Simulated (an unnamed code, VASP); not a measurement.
# Zr23Si7O60 (undercooled, nearly rigid 77ZrO2-23SiO2 (mol %) at 1800 K): VASP beside the unnamed code, part 2 of 2

One calculation is typed for both programs; each brings its own data sets. How far apart do they land? Of the first pair: The structure shown is the start of the unnamed-code relaxation below; VASP solves that cell, so the two are compared at the walk's first step.

VASP 6.6.1 and the unnamed code.

So far: Starting point; the unnamed code: relaxation, PBE.

## 3. VASP: single point, PBE, start cell, pair 1

Level of this step: PBE, spin-polarised from a ferromagnetic start; plane waves and PAW (Zr_sv, Si, O) (VASP).

The same cell, functional, mesh and smearing now go to VASP, with its own data sets.

Lines of VASP's logs that name or quote its potential files are left out.

Input file INCAR:

```
SYSTEM = Zr23Si7O60
PREC = Accurate
ENCUT = 520
EDIFF = 1E-06
NELM = 200
ISMEAR = -1
SIGMA = 0.01
LREAL = Auto
ALGO = Normal
GGA = PE
NELECT = 663
NBANDS = 400
ISPIN = 2
MAGMOM = 0 -0 -0 -0 -0 0 -0 -0 0 0 0 -0 -0 0 0 -0 -0 -0 -0 -0 -0.01 -0 0 0 -0 0 -0 -0 -0 -0 0 -0 0.01 0.02 0 0.03 0.01 0 0 0.07 0 0.01 0 0 0 0.04 0 0 0 0 0 0.02 0.01 -0 -0 0 0 0 0 0 0 0 0.02 0.17 0 0 0.01 -0 0 0 0 -0 0 -0 0.01 0 0.02 0 0.01 0 0 0 0 0 0.01 0.29 0 0 0 0.17
LASPH = .TRUE.
LMAXMIX = 4
LORBIT = 11
LWAVE = .FALSE.
LCHARG = .FALSE.
ISIF = 2
GGA_COMPAT = .FALSE.
NCORE = 2
```

Input file POSCAR:

```
Zr23Si7O60
1.0
   10.7160000000      0.0000000000      0.0000000000
    0.0000000000     10.7160000000      0.0000000000
    0.0000000000      0.0000000000     10.7160000000
Zr Si O
23 7 60
Direct
    0.1817375887      0.8274169466      0.3193915640
    0.9940462859      0.3352556924      0.4204180664
    0.2974057484      0.6607502800      0.6277062337
    0.4717991788      0.8011944756      0.4041433371
    0.1156401642      0.1212672639      0.2160600971
    0.6927398283      0.7171145950      0.6310843598
    0.4670959313      0.7498040314      0.8508865248
    0.9992627846      0.4810936917      0.7223124300
    0.9782008212      0.8179824561      0.7167693169
    0.9780888391      0.8834453154      0.0429264651
    0.7104143337      0.9412374020      0.8519130272
    0.3978443449      0.5637364688      0.1718738335
    0.4356196342      0.0034807764      0.1146136618
    0.4325027996      0.1074188130      0.5916386711
    0.8253639418      0.1640070922      0.6726017171
    0.2307297499      0.0003826054      0.8217618514
    0.8554964539      0.7330253826      0.3750466592
    0.5169746174      0.2371873834      0.8662094065
    0.0906588279      0.5667413214      0.1583986562
    0.6395203434      0.7571761851      0.1174412094
    0.0214539007      0.2750186637      0.9513531168
    0.8159761105      0.4733389324      0.1355263158
    0.6949794700      0.0004385965      0.3772396417
    0.4466125420      0.3797219112      0.5448581560
    0.2775755879      0.4689996267      0.8960992908
    0.1136244867      0.0590612169      0.5406588279
    0.6980309817      0.5178984696      0.8481989548
    0.7143337066      0.4443075775      0.4331280328
    0.3250653229      0.2695782008      0.3105356476
    0.8446621874      0.1674598731      0.1675438596
    0.8043019784      0.7818215752      0.7889044420
    0.0017730496      0.1634658455      0.5477136991
    0.0557110862      0.4403882046      0.5569242255
    0.8305337813      0.2875419933      0.0737495334
    0.6768663680      0.1266797312      0.7986188876
    0.9228070175      0.3027528929      0.7787327361
    0.3519596865      0.8735069056      0.2569802165
    0.5529955207      0.8780141844      0.9722284434
    0.4819615528      0.6983482643      0.5751026502
    0.9691302725      0.4641843972      0.2768756999
    0.4821575215      0.2837719298      0.6593598358
    0.3288633819      0.1363008585      0.2335013065
    0.6641470698      0.8143896976      0.4562989922
    0.4044139604      0.2614221725      0.4457633445
    0.0671519224      0.8836599477      0.8826427772
    0.0191955954      0.7083706607      0.0762318029
    0.3209873087      0.8180104517      0.7533967898
    0.8508305338      0.9115061590      0.3259611795
    0.0874860022      0.6566442703      0.7015770810
    0.5899589399      0.8580067189      0.7320921986
    0.4873366928      0.6589025756      0.0291620007
    0.1408921239      0.4179917880      0.8419746174
    0.7262691303      0.5650989175      0.9922359089
    0.9416386711      0.0844904815      0.0765117581
    0.2491041433      0.5240388205      0.0383725271
    0.8729843225      0.0037980590      0.7463512505
    0.5163213886      0.1437196715      0.0265770810
    0.5839119074      0.9039193729      0.2249346771
    0.3382792087      0.4812430011      0.5659201194
    0.7569242255      0.5852836879      0.4758305338
    0.3762224711      0.3556270997      0.9055711086
    0.8154068682      0.5373646883      0.7479843225
    0.0341545353      0.7056737589      0.3280141844
    0.1377566256      0.2529768570      0.0930291153
    0.3816069429      0.3901362449      0.2410787607
    0.1131019037      0.9359555804      0.1693542367
    0.1751306458      0.2753079507      0.3490761478
    0.2498226950      0.6419932811      0.2458193356
    0.7191396043      0.1033687943      0.5297499067
    0.5211366181      0.6656028369      0.2720138111
    0.2771276596      0.7754385965      0.4765024263
    0.1297779022      0.0059070549      0.3980216499
    0.3339492348      0.5862728630      0.8133165360
    0.8157801418      0.3450541247      0.4943635685
    0.7180197835      0.1192235909      0.2289567003
    0.7868514371      0.8721164614      0.0245520717
    0.9459126540      0.1935330347      0.2836319522
    0.7800205300      0.6640630832      0.2087066069
    0.6442889138      0.3779301978      0.8567189250
    0.7097517730      0.4218365062      0.2824934677
    0.0979843225      0.9433930571      0.6393337066
    0.8768290407      0.7709219858      0.5642963792
    0.5745520717      0.4351343785      0.4913307204
    0.4941116088      0.9893896976      0.4589865622
    0.3082026876      0.9651642404      0.9887178052
    0.9834359836      0.4637831280      0.0307017544
    0.2496173946      0.1089212393      0.5913960433
    0.5975830534      0.6173665547      0.7837439343
    0.4114501680      0.0814856290      0.7767357223
    0.1250000000      0.1420119448      0.8624766704
```

Input file KPOINTS:

```
Automatic mesh
0
Gamma
1 1 1
0 0 0
```

The projector-augmented-wave data sets are Zr_sv, Si and O (PBE family, release 64).

Run with:

```sh
> mpirun -np 8 vasp_gam
```

Numbers of over 12 decimals in the logs are rounded to 6 here.

Output:

```text
[banner, memory and clock lines left out]
running    8 mpi-ranks, on    1 nodes
[...]
LDA part: xc-table for (Slater+PW92), standard interpolation
 POSCAR, INCAR and KPOINTS ok, starting setup
[...]
entering main loop
       N       E                     dE             d eps       ncg     rms          rms(c)
DAV:   1     0.869020178187E+04    0.86902E+04   -0.41193E+05  1600   0.173E+03
DAV:   2    -0.835075628372E+02   -0.87737E+04   -0.84845E+04  1944   0.502E+02
DAV:   3    -0.919815623633E+03   -0.83631E+03   -0.83069E+03  1920   0.156E+02
DAV:   4    -0.974974809112E+03   -0.55159E+02   -0.55082E+02  2840   0.334E+01
DAV:   5    -0.980507495505E+03   -0.55327E+01   -0.55319E+01  2280   0.702E+00BRMIX: very serious problems
 the old and the new charge density differ
 old charge density:   664.00000 new  663.00000
    0.134E+02
DAV:   6    -0.815805394753E+03    0.16470E+03   -0.87529E+02  1944   0.519E+01    0.550E+01
DAV:   7    -0.817155296338E+03   -0.13499E+01   -0.70424E+01  2128   0.141E+01    0.298E+01
DAV:   8    -0.817523559911E+03   -0.36826E+00   -0.17347E+01  2248   0.731E+00    0.953E+00
DAV:   9    -0.817361090360E+03    0.16247E+00   -0.44012E+00  2264   0.398E+00    0.474E+00
[...]
DAV:  22    -0.817369388221E+03   -0.66800E-05   -0.14272E-05  1688   0.732E-03    0.112E-02
DAV:  23    -0.817369390002E+03   -0.17810E-05   -0.97219E-06  1520   0.507E-03    0.812E-03
DAV:  24    -0.817369390214E+03   -0.21212E-06   -0.24446E-06  1152   0.298E-03
   1 F= -.81736939E+03 E0= -.81736273E+03  d E =-.133238E-01  mag=    -0.9984
```

Parts of OUTCAR (step 3):

```text
  FREE ENERGIE OF THE ION-ELECTRON SYSTEM (eV)
  ---------------------------------------------------
  free  energy   TOTEN  =      -817.3693902137 eV

  energy  without entropy=     -817.3560664196  energy(sigma->0) =     -817.36272832

 magnetization (x)
# of ion       s       p       d       tot
------------------------------------------
    1        0.000  -0.001   0.002   0.001
    2        0.000   0.000   0.003   0.003
    3        0.000   0.000   0.002   0.003
    4        0.000   0.000   0.002   0.002
    5       -0.000  -0.000   0.001   0.000
    6        0.000  -0.000   0.001   0.001
    7        0.000   0.000   0.003   0.004
    8       -0.000   0.000   0.001   0.001
    9        0.000  -0.000   0.001   0.001
   10       -0.000  -0.000   0.001   0.001
   11       -0.000  -0.000   0.001   0.001
   12        0.000  -0.000   0.001   0.001
   13        0.000   0.000   0.003   0.003
[...]
--------------------------------------------------
tot         -0.009  -0.870   0.057  -0.822

[... 1 further part left out ...]
```

The run ends at a pressure of -1.75 GPa, with forces up to 0.54 eV/Å.

## 4. Differences

Known differences besides the potentials themselves: VASP starts from the moments at which the unnamed code ended; the cutoff is 420 eV in the unnamed code and 520 eV in VASP (PREC = Accurate, projectors in real space). Total energies have different zeros and are not compared.

Forces on 9 of the 90 atoms, those with the largest forces and the largest differences (eV/Å; atoms numbered as in POSCAR):

```
atom        unnamed x, y, z           VASP x, y, z
 Zr2   0.205, -0.178, 0.139   0.220, -0.224, 0.110
 Zr5   0.034, -0.321, 0.295   0.055, -0.367, 0.345
Zr13    0.120, 0.100, 0.066    0.136, 0.077, 0.145
Zr15   0.053, -0.065, 0.023    0.063, 0.026, 0.003
Zr16  0.265, -0.335, -0.179  0.281, -0.389, -0.235
Zr19    0.362, 0.283, 0.250    0.402, 0.227, 0.285
Zr22   -0.456, 0.125, 0.205   -0.467, 0.139, 0.199
 O64  -0.004, 0.234, -0.254   0.043, 0.282, -0.255
 O90   -0.145, 0.264, 0.131   -0.170, 0.295, 0.135
```

The forces differ by 24 meV/Å r.m.s., which is 22.6 % of the r.m.s. force of 0.106 eV/Å (both taken over all components). Moments aren't recorded for both runs of this pair, so they may hold unlike magnetic states. The cell carries a charge of +1 e against a uniform background, so its pressure also hangs on how the neutralising background is counted, and in a defect's cell a gap may be the spacing between its levels.

## 5. The unnamed code: relaxation, PBE

This run makes the geometry at which the two programs are then compared.

The structure compared here is the end of the unnamed-code relaxation.

This is the run of step 2 again, met here at its other cell.

## 6. VASP: single point, PBE, relaxed atoms in a fixed cell, pair 2

The same cell, functional, mesh and smearing now go to VASP, with its own data sets.

INCAR is that of step 3.

Input file POSCAR:

```
Zr23Si7O60
1.0
   10.7160000000      0.0000000000      0.0000000000
    0.0000000000     10.7160000000      0.0000000000
    0.0000000000      0.0000000000     10.7160000000
Zr Si O
23 7 60
Direct
    0.1832500000      0.8293100000      0.3219200000
    0.9935600000      0.3319300000      0.4215900000
    0.2974500000      0.6596900000      0.6284600000
    0.4719100000      0.8011800000      0.4058400000
    0.1169100000      0.1193600000      0.2141600000
    0.6930300000      0.7169900000      0.6317200000
    0.4681700000      0.7480000000      0.8513400000
    0.0007000000      0.4827600000      0.7183900000
    0.9781800000      0.8191800000      0.7163400000
    0.9772200000      0.8806300000      0.0425900000
    0.7098200000      0.9415100000      0.8518900000
    0.3988500000      0.5639400000      0.1720800000
    0.4373900000      0.0044700000      0.1148000000
    0.4327600000      0.1070400000      0.5917700000
    0.8217700000      0.1639800000      0.6721300000
    0.2355800000      0.9950400000      0.8220600000
    0.8548200000      0.7332900000      0.3756600000
    0.5151600000      0.2386600000      0.8661100000
    0.0920400000      0.5716500000      0.1653700000
    0.6392700000      0.7586700000      0.1180700000
    0.0183300000      0.2719800000      0.9474400000
    0.8136400000      0.4743500000      0.1403200000
    0.6947200000      0.0003900000      0.3761900000
    0.4453800000      0.3792700000      0.5452600000
    0.2757500000      0.4708200000      0.8984300000
    0.1141100000      0.0602000000      0.5405600000
    0.7000900000      0.5162700000      0.8475500000
    0.7133700000      0.4440100000      0.4351600000
    0.3250500000      0.2701000000      0.3098600000
    0.8449600000      0.1673100000      0.1643200000
    0.8045900000      0.7824600000      0.7885600000
    0.0017600000      0.1643900000      0.5461700000
    0.0577300000      0.4410400000      0.5533000000
    0.8301200000      0.2888400000      0.0723000000
    0.6753600000      0.1266700000      0.7978200000
    0.9240700000      0.3025700000      0.7773600000
    0.3516600000      0.8762500000      0.2591600000
    0.5516800000      0.8782700000      0.9728200000
    0.4820000000      0.6983800000      0.5769600000
    0.9676700000      0.4651800000      0.2778500000
    0.4809300000      0.2831700000      0.6596600000
    0.3281000000      0.1370400000      0.2318000000
    0.6647800000      0.8140800000      0.4562200000
    0.4028700000      0.2613600000      0.4457300000
    0.0668900000      0.8834100000      0.8832300000
    0.0133900000      0.7015300000      0.0707300000
    0.3210000000      0.8198100000      0.7550200000
    0.8508400000      0.9109100000      0.3253700000
    0.0883100000      0.6572300000      0.7000000000
    0.5896900000      0.8574600000      0.7329200000
    0.4907400000      0.6572500000      0.0292600000
    0.1376300000      0.4215000000      0.8440800000
    0.7315400000      0.5616600000      0.9914200000
    0.9417300000      0.0846200000      0.0725200000
    0.2487200000      0.5266400000      0.0407100000
    0.8724000000      0.0046900000      0.7457400000
    0.5160600000      0.1446000000      0.0265700000
    0.5834600000      0.9055600000      0.2249100000
    0.3374000000      0.4812500000      0.5667300000
    0.7568200000      0.5849000000      0.4768000000
    0.3740900000      0.3567600000      0.9057500000
    0.8173900000      0.5365000000      0.7473700000
    0.0343100000      0.7058000000      0.3227600000
    0.1396700000      0.2517600000      0.0873100000
    0.3819900000      0.3908400000      0.2412200000
    0.1112900000      0.9338400000      0.1692500000
    0.1741500000      0.2760300000      0.3449700000
    0.2521000000      0.6449800000      0.2476600000
    0.7180100000      0.1035400000      0.5287900000
    0.5208500000      0.6674800000      0.2722800000
    0.2772600000      0.7761200000      0.4785800000
    0.1298400000      0.0079500000      0.3971600000
    0.3330800000      0.5877400000      0.8149100000
    0.8154800000      0.3444800000      0.4951900000
    0.7195400000      0.1190900000      0.2279600000
    0.7861300000      0.8716700000      0.0246700000
    0.9480200000      0.1950100000      0.2787800000
    0.7785600000      0.6634900000      0.2099400000
    0.6448200000      0.3767800000      0.8550600000
    0.7077100000      0.4212700000      0.2842400000
    0.0978100000      0.9444000000      0.6389400000
    0.8778500000      0.7703400000      0.5638900000
    0.5737100000      0.4349500000      0.4928900000
    0.4946900000      0.9892800000      0.4592000000
    0.3071200000      0.9652400000      0.9900500000
    0.9888200000      0.4566800000      0.0401600000
    0.2497200000      0.1098900000      0.5918300000
    0.5995000000      0.6167000000      0.7847600000
    0.4112100000      0.0805700000      0.7773300000
    0.1261000000      0.1418600000      0.8634700000
```

KPOINTS is that of step 3.

Run with:

```sh
> mpirun -np 8 vasp_gam
```

Output:

```text
[... set-up lines as in an earlier step ...]
 entering main loop
       N       E                     dE             d eps       ncg     rms          rms(c)
DAV:   1     0.869275156444E+04    0.86928E+04   -0.41188E+05  1600   0.173E+03
DAV:   2    -0.653772186150E+02   -0.87581E+04   -0.84453E+04  1920   0.502E+02
DAV:   3    -0.920582818521E+03   -0.85521E+03   -0.84953E+03  1936   0.158E+02
DAV:   4    -0.975266376494E+03   -0.54684E+02   -0.54609E+02  2832   0.331E+01
DAV:   5    -0.980848418018E+03   -0.55820E+01   -0.55813E+01  2272   0.703E+00BRMIX: very serious problems
 the old and the new charge density differ
 old charge density:   664.00000 new  663.00000
    0.133E+02
DAV:   6    -0.816073025386E+03    0.16478E+03   -0.87621E+02  1920   0.519E+01    0.550E+01
DAV:   7    -0.817547411272E+03   -0.14744E+01   -0.74710E+01  2144   0.145E+01    0.306E+01
DAV:   8    -0.818197281256E+03   -0.64987E+00   -0.20769E+01  2240   0.914E+00    0.136E+01
DAV:   9    -0.817272250096E+03    0.92503E+00   -0.67844E+00  2160   0.463E+00    0.508E+00
[...]
DAV:  20    -0.817507122493E+03   -0.11911E-04   -0.24434E-05  1696   0.105E-02    0.910E-03
DAV:  21    -0.817507124263E+03   -0.17709E-05   -0.56379E-06  1720   0.510E-03    0.867E-03
DAV:  22    -0.817507124790E+03   -0.52634E-06   -0.44651E-06  1176   0.349E-03
   1 F= -.81750712E+03 E0= -.81750711E+03  d E =-.282062E-04  mag=    -1.0000
```

From OUTCAR (step 6):

```text
  FREE ENERGIE OF THE ION-ELECTRON SYSTEM (eV)
  ---------------------------------------------------
  free  energy   TOTEN  =      -817.5071247898 eV

  energy  without entropy=     -817.5070965835  energy(sigma->0) =     -817.50711069

 magnetization (x)
# of ion       s       p       d       tot
------------------------------------------
    1        0.000  -0.000   0.000   0.000
    2        0.000   0.000   0.003   0.003
    3        0.000  -0.000   0.000   0.000
    4        0.000   0.000   0.000   0.000
    5        0.000  -0.000   0.003   0.003
    6       -0.000  -0.000  -0.000  -0.000
    7        0.000  -0.000   0.000   0.000
    8        0.000   0.000   0.002   0.002
    9        0.000  -0.000   0.000  -0.000
   10       -0.000  -0.000  -0.000  -0.001
   11        0.000  -0.000   0.000  -0.000
   12        0.000  -0.000   0.000   0.000
   13        0.000  -0.000   0.001   0.001
[...]
--------------------------------------------------
tot         -0.010  -0.867   0.055  -0.822

[... 1 part as in an earlier step ...]
```

The run ends at a pressure of -1.89 GPa, with forces up to 0.11 eV/Å.

## 7. Comparison

What differs besides the data sets and the points named for the pairs above, as far as they apply: site moments are counted in spheres of each program's own size. Total energies have different zeros and are not compared.

The two programs side by side:

```csv
quantity,unnamed code,VASP,difference
total moment (μB),-1.00,-1.00,0.00
moment on O86 (μB),-0.29,-0.27,-0.03
moment on O64 (μB),-0.17,-0.15,-0.01
moment on O90 (μB),-0.17,-0.15,-0.01
moment on O40 (μB),-0.07,-0.07,-0.01
```

Forces on 7 of the 90 atoms, those with the largest forces and the largest differences (eV/Å; atoms numbered as in POSCAR):

```
atom         unnamed x, y, z           VASP x, y, z
 Zr5   -0.020, -0.010, 0.031   0.002, -0.047, 0.068
Zr13    -0.003, 0.004, 0.030   0.005, -0.024, 0.106
Zr15    0.009, 0.007, -0.030   0.023, 0.101, -0.047
Zr17   -0.007, -0.018, 0.011  -0.018, -0.075, 0.030
Zr19  -0.023, -0.019, -0.004   0.013, -0.078, 0.028
Zr21    -0.015, 0.018, 0.019  -0.064, 0.042, -0.001
 O48    -0.004, 0.008, 0.000   0.039, 0.054, -0.035
```

The forces differ by 23 meV/Å r.m.s., which is 89.1 % of the r.m.s. force of 0.026 eV/Å (both taken over all components). Without spin-orbit coupling the overall direction of the spins is arbitrary; the signs of the unnamed code's moments are turned here to match VASP's. The cell carries a charge of +1 e against a uniform background, so its pressure also hangs on how the neutralising background is counted, and in a defect's cell a gap may be the spacing between its levels.

## 8. Summary of results

| Property | Result |
| --- | --- |
| r.m.s. force difference (single point, PBE, start cell, pair 1) | 24 meV/Å |
| r.m.s. force difference (single point, PBE, relaxed atoms in a fixed cell, pair 2) | 23 meV/Å |

What this shows: The r.m.s. force difference is 24 meV/Å (single point, PBE, start cell, pair 1), beyond the 12 meV/Å picked in this series as the mark of a large difference. What causes the difference of the single point, PBE, start cell, pair 1 pair stays open here. What causes the difference of the single point, PBE, relaxed atoms in a fixed cell, pair 2 pair stays open here. Such differences can come from data sets, numerical settings and the points named under the comparisons, not from the functional's error against experiment.

[Lines on the potential files, build, host, timing and source positions are cut from VASP's logs without a mark.]

[Logs are printed without paths, hosts, clocks, repeated set-up lines and the standing remarks that a program may print on its own settings, such as how far it seeks lower states.]

[Hosts, paths, dates, database ids (printed as entryN), source tags and the programs' standing remarks are cut or masked in the printed files.]

[VASP runs that did not converge can be left out without a line of their own.]
